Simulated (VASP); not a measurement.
All values below come from PBE GGA, VASP's PBE PAW potentials (set 64) (plane waves; VASP).

Input for VASP

POSCAR:
```
MoSe2
1.0
  1.6589261988  -2.8733448943   0.0000000000
  1.6589261988   2.8733448943   0.0000000000
  0.0000000000   0.0000000000  13.7787691847
Mo Se
2 4
Cartesian
  1.6589261988   0.9577835470   3.4446922962
  1.6589261988  -0.9577835470  10.3340768885
  1.6589261988   0.9577835470  12.0053194184
  1.6589261988  -0.9577835470   5.1159348261
  1.6589261988  -0.9577835470   1.7734497663
  1.6589261988   0.9577835470   8.6628343586
```

### INCAR
```
ALGO=Normal
EDIFF=1E-6
EDIFFG=-0.02
ENCUT=400
GGA=PE
IBRION=2
ISIF=3
ISMEAR=0
LASPH=.TRUE.
LCHARG=.FALSE.
LMAXMIX=4
LREAL=.FALSE.
LWAVE=.FALSE.
NELM=100
NSW=60
PREC=Accurate
SIGMA=0.05
SYSTEM=MoSe2
```

KPOINTS:
```
Automatic mesh
0
Gamma
7 7 2
0 0 0
```

POTCAR, in this order: Mo_sv Se (PBE.64 set). Program: vasp_std.

Energy and stress use the plane-wave basis of the starting cell. Without a dispersion term in the relaxation, distances and binding between the weakly bound layers, chains or molecules are unreliable, and so is what depends on them.

Q: Predict the energy per atom (σ→0), volume per atom.

A: 
```
Quantity                                Value
---------------------  ----------------------
energy per atom (σ→0)  -642.6 kJ/mol of atoms
volume per atom                 22.34 Å³/atom
```

**OSZICAR**
```
...
DAV:   3    -0.399651763674E+02    0.12523E-01   -0.63597E-02  1102   0.111E+00    0.256E-01
DAV:   4    -0.399632969273E+02    0.18794E-02   -0.11547E-02  1051   0.566E-01    0.126E-01
DAV:   5    -0.399633476877E+02   -0.50760E-04   -0.43284E-04  1274   0.942E-02    0.778E-02
DAV:   6    -0.399633354350E+02    0.12253E-04   -0.93123E-05  1310   0.433E-02    0.222E-02
DAV:   7    -0.399633376925E+02   -0.22575E-05   -0.17043E-05  1006   0.188E-02    0.439E-03
DAV:   8    -0.399633393659E+02   -0.16735E-05   -0.22772E-06   904   0.776E-03    0.279E-03
DAV:   9    -0.399633395189E+02   -0.15299E-06   -0.83362E-07   636   0.528E-03
  11 F= -.39963340E+02 E0= -.39963340E+02  d E =-.168362E-02
```

The compound is MoSe2 in the 2H layered structure. This run relaxes it. Symmetry was kept, so distortions that lower it aren't found. The start is the result of an earlier pass.
